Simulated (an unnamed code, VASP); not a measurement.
**SiGe in two plane-wave programs**

Wanted: the spread between two codes on one cell, functional and k mesh. The cell is generated by rule, not measured, and may not be a known phase. The cell is taken from a series of runs on this material, whose earlier steps may have relaxed or scaled it; both programs get it as it stands.

Calculated with the unnamed code; plane waves, with VASP 6.6.1 beside it; zone-centre phonons at PBEsol.

The structure was built from a prototype and need not be the compound's stable phase.

## (1) Set-up

It takes space group P4/nmm (No. 129, tetragonal). The conventional cell has a = 5.177 Å, b = 5.177 Å, c = 2.589 Å, α = 90.00°, β = 90.00°, γ = 90.00°. Si has 4 Ge at 2.59 Å and 2 Si at 2.59 Å nearest. Nearest to Ge lie 4 Si at 2.59 Å and 2 Ge at 2.59 Å. Farther neighbours are not listed.

Coordinates:

```cif
data_structure
_symmetry_space_group_name_H-M 'P 1'
_symmetry_Int_Tables_number 1
_cell_length_a 5.1771
_cell_length_b 5.1771
_cell_length_c 2.5889
_cell_angle_alpha 90.000
_cell_angle_beta 90.000
_cell_angle_gamma 90.000
_cell_volume 69.39
loop_
_atom_site_label
_atom_site_type_symbol
_atom_site_fract_x
_atom_site_fract_y
_atom_site_fract_z
_atom_site_occupancy
Si1 Si 0.50000 0.50000 0.00000 1
Si2 Si 0.00000 0.00000 0.00000 1
Ge3 Ge 0.00000 0.50000 0.00833 1
Ge4 Ge 0.50000 0.00000 0.99167 1
```

## (2) VASP: zone-centre phonons, PBEsol

Second derivatives magnify differences that forces hide, and they need a tight electronic threshold.

Lines of VASP's logs that name or quote its potential files are left out.

File INCAR:

```
SYSTEM = SiGe
PREC = Accurate
ENCUT = 500
EDIFF = 1E-08
NELM = 120
ISMEAR = 1
SIGMA = 0.15
LREAL = .FALSE.
ALGO = Normal
GGA = PS
NBANDS = 24
LORBIT = 11
LWAVE = .FALSE.
LCHARG = .FALSE.
ISIF = 2
IBRION = 8
LASPH = .TRUE.
GGA_COMPAT = .FALSE.
KPAR = 2
```

File POSCAR:

```
SiGe
1.0
    5.1770946638      0.0000000000      0.0000000000
    0.0000000000      5.1770946638      0.0000000000
    0.0000000000      0.0000000000      2.5889344149
Si Ge
2 2
Direct
    0.5000000000      0.5000000000      0.0000000000
    0.0000000000      0.0000000000      0.0000000000
    0.0000000000      0.5000000000      0.0083335650
    0.5000000000      0.0000000000      0.9916664350
```

File KPOINTS:

```
Automatic mesh
0
Gamma
8 8 14
0 0 0
```

PAW data sets: Si and Ge_d (PBE family, release 64).

The run is started by

```sh
$ mpirun -np 2 vasp_std
```

Numbers of over 12 decimals in the logs are rounded to 6 here.

The log of the run:

```text
[banner, memory and clock lines left out]
running    2 mpi-ranks, on    1 nodes
 distrk:  each k-point on    1 cores,    2 groups
 distr:  one band on    1 cores,    1 groups

 POSCAR found type information on POSCAR SiGe
 POSCAR found :  2 types and       4 ions
|                                                                             |
|               ----> ADVICE to this user running VASP <----                  |
|                                                                             |
|     You enforced a specific xc type in the INCAR file but a different       |
|     [... a line on the potential file left out ...]
|     I HOPE YOU KNOW WHAT YOU ARE DOING!                                     |
|                                                                             |

 LDA part: xc-table for (Slater+PW92), standard interpolation
 POSCAR, INCAR and KPOINTS ok, starting setup
 FFT: planning ... GRIDC
 FFT: planning ... GRID_SOFT
 FFT: planning ... GRID
 WAVECAR not read
 entering main loop
       N       E                     dE             d eps       ncg     rms          rms(c)
DAV:   1     0.246734464983E+03    0.24673E+03   -0.17547E+04  6696   0.334E+03
DAV:   2     0.171798937171E+02   -0.22955E+03   -0.22341E+03  5912   0.683E+02
DAV:   3    -0.190841804673E+02   -0.36264E+02   -0.35945E+02  7080   0.152E+02
DAV:   4    -0.203620434515E+02   -0.12779E+01   -0.12671E+01  6776   0.321E+01
DAV:   5    -0.203908364785E+02   -0.28793E-01   -0.28789E-01  7304   0.539E+00    0.434E+00
DAV:   6    -0.203428198890E+02    0.48017E-01   -0.57798E-02  8040   0.354E+00    0.243E+00
DAV:   7    -0.203226590635E+02    0.20161E-01   -0.26253E-02  7912   0.210E+00    0.223E-01
DAV:   8    -0.203220584940E+02    0.60057E-03   -0.24864E-03  7640   0.754E-01    0.114E-01
DAV:   9    -0.203220659705E+02   -0.74765E-05   -0.21002E-04  7664   0.177E-01    0.330E-02
DAV:  10    -0.203220641022E+02    0.18683E-05   -0.14527E-05  7672   0.578E-02    0.551E-03
DAV:  11    -0.203220634602E+02    0.64195E-06   -0.20770E-06  7552   0.156E-02    0.182E-03
DAV:  12    -0.203220632358E+02    0.22442E-06   -0.17723E-07  7696   0.478E-03    0.912E-04
DAV:  13    -0.203220631530E+02    0.82830E-07   -0.16063E-08  5024   0.196E-03    0.259E-04
DAV:  14    -0.203220631675E+02   -0.14522E-07   -0.24135E-09  4304   0.511E-04    0.717E-05
DAV:  15    -0.203220631620E+02    0.54915E-08   -0.46774E-10  4152   0.288E-04
   1 F= -.20322063E+02 E0= -.20322357E+02  d E =0.880026E-03
 Linear response reoptimize wavefunctions to high precision
DAV:   1    -0.203220631634E+02   -0.13497E-08   -0.14068E-10  4288   0.138E-04
DAV:   2    -0.203220631634E+02    0.16371E-10   -0.45560E-11  3920   0.735E-05
 Linear response DOF=           4
 Linear response progress:
  Degree of freedom:   1/  4
       N       E                     dE             d eps       ncg     rms          rms(c)
RMM:   1    -0.289109856686E-01   -0.28911E-01    0.21497E-02 26787   0.756E-01
RMM:   2    -0.252119649342E-01    0.36990E-02   -0.24988E-03 24814   0.202E-01    0.696E-02
RMM:   3    -0.252732410598E-01   -0.61276E-04   -0.23839E-04 22466   0.735E-02    0.336E-02
RMM:   4    -0.253784939220E-01   -0.10525E-03   -0.64927E-05 25444   0.359E-02    0.127E-02
RMM:   5    -0.253902332237E-01   -0.11739E-04   -0.29214E-06 25835   0.112E-02    0.181E-03
RMM:   6    -0.254037058191E-01   -0.13473E-04   -0.75756E-07 24249   0.512E-03    0.104E-03
RMM:   7    -0.253999432407E-01    0.37626E-05    0.49926E-07 24917   0.171E-03    0.312E-04
RMM:   8    -0.253996394904E-01    0.30375E-06   -0.21621E-07 26086   0.473E-04    0.133E-04
RMM:   9    -0.254003174601E-01   -0.67797E-06   -0.36747E-08 24875   0.301E-04    0.125E-05
RMM:  10    -0.254003469258E-01   -0.29466E-07    0.86299E-08 27084   0.766E-05    0.996E-06
RMM:  11    -0.254003274269E-01    0.19499E-07   -0.39242E-08 26095   0.260E-05    0.323E-06
RMM:  12    -0.254003258084E-01    0.16185E-08   -0.11949E-08 23116   0.128E-05    0.204E-06
 first order change of Fermi-energy   0.28652E-05
 force on displaced ion       1 direction 1 :  -4.108   0.000   0.000
 Linear response progress:
  Degree of freedom:   2/  4
       N       E                     dE             d eps       ncg     rms          rms(c)
RMM:   1    -0.791559916326E-02   -0.79156E-02   -0.58623E-03 16347   0.298E-01
RMM:   2    -0.773068008461E-02    0.18492E-03   -0.13415E-04 16603   0.523E-02    0.425E-02
RMM:   3    -0.759022195154E-02    0.14046E-03   -0.15613E-05 17737   0.155E-02    0.244E-02
RMM:   4    -0.747978334215E-02    0.11044E-03   -0.15675E-05 17837   0.142E-02    0.387E-03
RMM:   5    -0.748926610085E-02   -0.94828E-05   -0.25467E-07 17929   0.262E-03    0.709E-04
RMM:   6    -0.749157334662E-02   -0.23072E-05   -0.87940E-09 18153   0.398E-04    0.178E-04
RMM:   7    -0.749142733403E-02    0.14601E-06    0.57432E-10 17825   0.124E-04    0.172E-05
RMM:   8    -0.749132591353E-02    0.10142E-06    0.62908E-10 16385   0.287E-05    0.670E-06
RMM:   9    -0.749132610102E-02   -0.18749E-09    0.17227E-09 18056   0.130E-05    0.875E-07
 first order change of Fermi-energy  -0.97275E-04
 force on displaced ion       1 direction 3 :   0.000   0.000  -0.411
 Linear response progress:
  Degree of freedom:   3/  4
       N       E                     dE             d eps       ncg     rms          rms(c)
RMM:   1    -0.198622249068E+00   -0.19862E+00    0.76237E+00 16712   0.492E+01
RMM:   2    -0.206629086213E+00   -0.80068E-02   -0.15125E-02 25065   0.811E-01    0.799E-02
RMM:   3    -0.206793696829E+00   -0.16461E-03   -0.60779E-04 24723   0.158E-01    0.421E-02
RMM:   4    -0.206863262332E+00   -0.69566E-04   -0.99645E-05 26915   0.562E-02    0.133E-02
RMM:   5    -0.206854217613E+00    0.90447E-05   -0.47766E-06 26370   0.188E-02    0.216E-03
RMM:   6    -0.206866659822E+00   -0.12442E-04    0.32331E-06 25487   0.566E-03    0.918E-04
RMM:   7    -0.206864585665E+00    0.20742E-05   -0.42829E-06 27386   0.224E-03    0.259E-04
RMM:   8    -0.206864008375E+00    0.57729E-06   -0.20956E-06 26303   0.866E-04    0.863E-05
RMM:   9    -0.206864491230E+00   -0.48286E-06   -0.84019E-07 27509   0.481E-04    0.340E-05
RMM:  10    -0.206864277020E+00    0.21421E-06   -0.38965E-07 27470   0.237E-04    0.116E-05
RMM:  11    -0.206864278005E+00   -0.98451E-09   -0.36191E-07 28088   0.145E-04    0.120E-05
RMM:  12    -0.206864298626E+00   -0.20621E-07   -0.87185E-08 26272   0.916E-05    0.897E-06
RMM:  13    -0.206864353582E+00   -0.54956E-07   -0.14061E-08 27050   0.642E-05    0.209E-06
RMM:  14    -0.206864340333E+00    0.13249E-07   -0.53915E-08 22552   0.478E-05    0.410E-06
RMM:  15    -0.206864336756E+00    0.35770E-08   -0.24401E-08 21655   0.379E-05    0.673E-06
 first order change of Fermi-energy   0.46690E-06
 force on displaced ion       3 direction 1 :  -4.148   0.000   0.001
 Linear response progress:
  Degree of freedom:   4/  4
       N       E                     dE             d eps       ncg     rms          rms(c)
RMM:   1    -0.174678040095E+00   -0.17468E+00    0.75909E+00  6856   0.494E+01
RMM:   2    -0.179762592756E+00   -0.50846E-02   -0.99043E-03 10170   0.659E-01    0.409E-02
RMM:   3    -0.179618402506E+00    0.14419E-03   -0.28134E-04 10278   0.131E-01    0.236E-02
RMM:   4    -0.179430841903E+00    0.18756E-03   -0.34721E-05 10805   0.502E-02    0.397E-03
RMM:   5    -0.179435106969E+00   -0.42651E-05   -0.21219E-06 10395   0.105E-02    0.145E-03
RMM:   6    -0.179442522913E+00   -0.74159E-05   -0.30509E-07 10568   0.344E-03    0.165E-04
RMM:   7    -0.179442178333E+00    0.34458E-06   -0.10442E-07 10934   0.125E-03    0.988E-05
RMM:   8    -0.179441980172E+00    0.19816E-06   -0.48048E-08 10992   0.530E-04    0.221E-05
RMM:   9    -0.179441821132E+00    0.15904E-06   -0.34358E-08 11066   0.278E-04    0.130E-05
RMM:  10    -0.179442002255E+00   -0.18112E-06   -0.26777E-08 10891   0.172E-04    0.925E-06
RMM:  11    -0.179441971395E+00    0.30860E-07   -0.16992E-08 11412   0.110E-04    0.126E-06
RMM:  12    -0.179441975029E+00   -0.36336E-08   -0.11437E-08 10389   0.768E-05    0.178E-06
 first order change of Fermi-energy   0.17111E-01
 force on displaced ion       3 direction 3 :   0.000   0.000  -0.329
 Linear response finished
```

Parts of OUTCAR (step 2):

```text
ion  position               nearest neighbor table
   1  0.500  0.500  0.000-   3 2.59   4 2.59   4 2.59   3 2.59
   2  0.000  0.000  0.000-   3 2.59   4 2.59   3 2.59   4 2.59
   3  0.000  0.500  0.008-   1 2.59   2 2.59   2 2.59   1 2.59
   4  0.500  0.000  0.992-   1 2.59   2 2.59   1 2.59   2 2.59

  LATTYP: Found a simple tetragonal cell.
 ALAT       =     5.1770946638
 C/A-ratio  =     0.5000747684

 Subroutine GETGRP returns: Found 16 space group operations
 (whereof  8 operations were pure point group operations)

The static configuration has the point symmetry D_2d.
 The point group associated with its full space group is D_4h.

 Found    120 irreducible k-points:

   k-points           NKPTS =    120   k-points in BZ     NKDIM =    120   number of bands    NBANDS=     24

   dimension x,y,z NGX =    40 NGY =   40 NGZ =   20
   dimension x,y,z NGXF=    80 NGYF=   80 NGZF=   40

   ENCUT  =  500.0 eV  36.75 Ry    6.06 a.u.   9.44  9.44  4.72*2*pi/ulx,y,z

   NELECT =      36.0000    total number of electrons

 k-points in reciprocal lattice and weights: Automatic mesh
   0.00000000  0.00000000  0.00000000       0.001
   0.12500000  0.00000000  0.00000000       0.004
   0.25000000  0.00000000  0.00000000       0.004
   0.37500000  0.00000000  0.00000000       0.004
   0.50000000  0.00000000  0.00000000       0.002
   0.12500000  0.12500000  0.00000000       0.004
   0.25000000  0.12500000  0.00000000       0.009
   0.37500000  0.12500000  0.00000000       0.009
   0.50000000  0.12500000  0.00000000       0.004
[...]
0.50000000  0.37500000  0.50000000       0.004
   0.50000000  0.50000000  0.50000000       0.001

 average (electrostatic) potential at core
       1 -82.0269       2 -82.0269       3 -71.4480       4 -71.4480

  Total        0.0065387      0.0065387      0.0071714      0.0000000      0.0000000      0.0000000
  in kB        0.1509770      0.1509770      0.1655860      0.0000000      0.0000000      0.0000000
  external PRESSURE =       0.1558466 kB  Pullay stress =       0.0000000 kB

  energy-cutoff  :      500.00
  volume of cell :       69.39
      direct lattice vectors                 reciprocal lattice vectors
     5.177094664  0.000000000  0.000000000     0.193158531  0.000000000  0.000000000
     0.000000000  5.177094664  0.000000000     0.000000000  0.193158531  0.000000000
     0.000000000  0.000000000  2.588934415     0.000000000  0.000000000  0.386259302

 POSITION                                       TOTAL-FORCE (eV/Angst)
 -----------------------------------------------------------------------------------
      2.58855      2.58855      0.00000        -0.000000     -0.000000     -0.000000
      0.00000      0.00000      0.00000         0.000000      0.000000     -0.000000
      0.00000      2.58855      0.02158         0.000000      0.000000     -0.000592
      2.58855      0.00000      2.56736         0.000000      0.000000      0.000592
 -----------------------------------------------------------------------------------
    total drift:                               -0.000000      0.000000     -0.000000

 Eigenvectors and eigenvalues of the dynamical matrix
 ----------------------------------------------------

   1 f  =    7.213059 THz    45.320988 2PiTHz  240.601757 cm-1    29.830803 meV
             X         Y         Z           dx          dy          dz
      2.588547  2.588547  0.000000    -0.598837    0.046473   -0.000000
      0.000000  0.000000  0.000000     0.598837   -0.046473   -0.000000
      0.000000  2.588547  0.021575     0.372022    0.028871   -0.000000
      2.588547  0.000000  2.567359    -0.372022   -0.028871    0.000000

   2 f  =    7.213059 THz    45.320988 2PiTHz  240.601757 cm-1    29.830803 meV
             X         Y         Z           dx          dy          dz
      2.588547  2.588547  0.000000    -0.046473   -0.598837   -0.000000
      0.000000  0.000000  0.000000     0.046473    0.598837   -0.000000
      0.000000  2.588547  0.021575     0.028871   -0.372022   -0.000000
      2.588547  0.000000  2.567359    -0.028871    0.372022   -0.000000

   3 f  =    6.876458 THz    43.206058 2PiTHz  229.373939 cm-1    28.438731 meV
             X         Y         Z           dx          dy          dz
      2.588547  2.588547  0.000000     0.598138    0.031936   -0.000000
      0.000000  0.000000  0.000000     0.598138    0.031936    0.000000
      0.000000  2.588547  0.021575    -0.375246   -0.020036   -0.000000
      2.588547  0.000000  2.567359    -0.375246   -0.020036    0.000000

   4 f  =    6.876458 THz    43.206058 2PiTHz  229.373939 cm-1    28.438731 meV
             X         Y         Z           dx          dy          dz
      2.588547  2.588547  0.000000     0.031936   -0.598138    0.000000
      0.000000  0.000000  0.000000     0.031936   -0.598138   -0.000000
      0.000000  2.588547  0.021575    -0.020036    0.375246   -0.000000
      2.588547  0.000000  2.567359    -0.020036    0.375246   -0.000000

   5 f  =    2.928840 THz    18.402444 2PiTHz   97.695583 cm-1    12.112703 meV
             X         Y         Z           dx          dy          dz
      2.588547  2.588547  0.000000    -0.000000    0.000000    0.602922
      0.000000  0.000000  0.000000    -0.000000    0.000000    0.602922
      0.000000  2.588547  0.021575     0.000000   -0.000000   -0.369439
      2.588547  0.000000  2.567359    -0.000000    0.000000   -0.369439

   6 f  =    0.960853 THz     6.037218 2PiTHz   32.050609 cm-1     3.973767 meV
             X         Y         Z           dx          dy          dz
      2.588547  2.588547  0.000000    -0.000000   -0.000000   -0.707107
      0.000000  0.000000  0.000000     0.000000    0.000000    0.707107
      0.000000  2.588547  0.021575    -0.000000    0.000000   -0.000000
      2.588547  0.000000  2.567359     0.000000   -0.000000    0.000000

   7 f  =    0.339564 THz     2.133545 2PiTHz   11.326645 cm-1     1.404324 meV
             X         Y         Z           dx          dy          dz
      2.588547  2.588547  0.000000    -0.289990    0.234819   -0.000000
      0.000000  0.000000  0.000000     0.289990   -0.234819   -0.000000
      0.000000  2.588547  0.021575    -0.466792   -0.377983   -0.000000
      2.588547  0.000000  2.567359     0.466792    0.377983   -0.000000

   8 f  =    0.339564 THz     2.133545 2PiTHz   11.326645 cm-1     1.404324 meV
             X         Y         Z           dx          dy          dz
      2.588547  2.588547  0.000000    -0.234819   -0.289990    0.000000
      0.000000  0.000000  0.000000     0.234819    0.289990   -0.000000
      0.000000  2.588547  0.021575    -0.377983    0.466792   -0.000000
      2.588547  0.000000  2.567359     0.377983   -0.466792   -0.000000

   9 f/i=    0.019466 THz     0.122310 2PiTHz    0.649323 cm-1     0.080506 meV
             X         Y         Z           dx          dy          dz
      2.588547  2.588547  0.000000    -0.000000    0.000000    0.369439
      0.000000  0.000000  0.000000    -0.000000    0.000000    0.369439
      0.000000  2.588547  0.021575    -0.000000    0.000000    0.602922
      2.588547  0.000000  2.567359    -0.000000    0.000000    0.602922

  10 f/i=    0.026858 THz     0.168753 2PiTHz    0.895885 cm-1     0.111076 meV
             X         Y         Z           dx          dy          dz
      2.588547  2.588547  0.000000     0.371509    0.056494    0.000000
      0.000000  0.000000  0.000000     0.371509    0.056494    0.000000
      0.000000  2.588547  0.021575     0.592183    0.090050    0.000000
      2.588547  0.000000  2.567359     0.592183    0.090050    0.000000

  11 f/i=    0.026858 THz     0.168753 2PiTHz    0.895885 cm-1     0.111076 meV
             X         Y         Z           dx          dy          dz
      2.588547  2.588547  0.000000     0.056494   -0.371509    0.000000
      0.000000  0.000000  0.000000     0.056494   -0.371509    0.000000
      0.000000  2.588547  0.021575     0.090050   -0.592183    0.000000
      2.588547  0.000000  2.567359     0.090050   -0.592183    0.000000

  12 f/i=    0.356715 THz     2.241309 2PiTHz   11.898745 cm-1     1.475256 meV
             X         Y         Z           dx          dy          dz
      2.588547  2.588547  0.000000    -0.000000   -0.000000   -0.000000
      0.000000  0.000000  0.000000    -0.000000   -0.000000   -0.000000
      0.000000  2.588547  0.021575    -0.000000   -0.000000   -0.707107
      2.588547  0.000000  2.567359    -0.000000   -0.000000    0.707107

 ELASTIC MODULI CONTR FROM IONIC RELAXATION (kBar)
 Direction    XX          YY          ZZ          XY          YZ          ZX
 --------------------------------------------------------------------------------
 XX          -0.8833      0.8833      0.0000      0.0000      0.0000     -0.0000
 YY           0.8833     -0.8833     -0.0000      0.0000      0.0000      0.0000
 ZZ           0.0000     -0.0000     -0.0000      0.0000      0.0000      0.0000
 XY           0.0000      0.0000      0.0000      0.0000      0.0000      0.0000
 YZ           0.0000      0.0000      0.0000      0.0000     -1.3795     -0.0000
 ZX          -0.0000      0.0000      0.0000      0.0000     -0.0000     -0.3760
 --------------------------------------------------------------------------------
```

Energies printed during the response cycles are not total energies of the cell. The PAW data sets were made with PBE, which is usual practice but a small mismatch for other functionals.

[end of part 1 of 2]

[Lines on the potential files, build, host, timing and source positions are cut from VASP's logs without a mark.]

[Logs are printed without paths, hosts, clocks, repeated set-up lines and the standing remarks that a program may print on its own settings, such as how far it seeks lower states.]

[Hosts, paths, dates, database ids (printed as entryN), source tags and the programs' standing remarks are cut or masked in the printed files.]
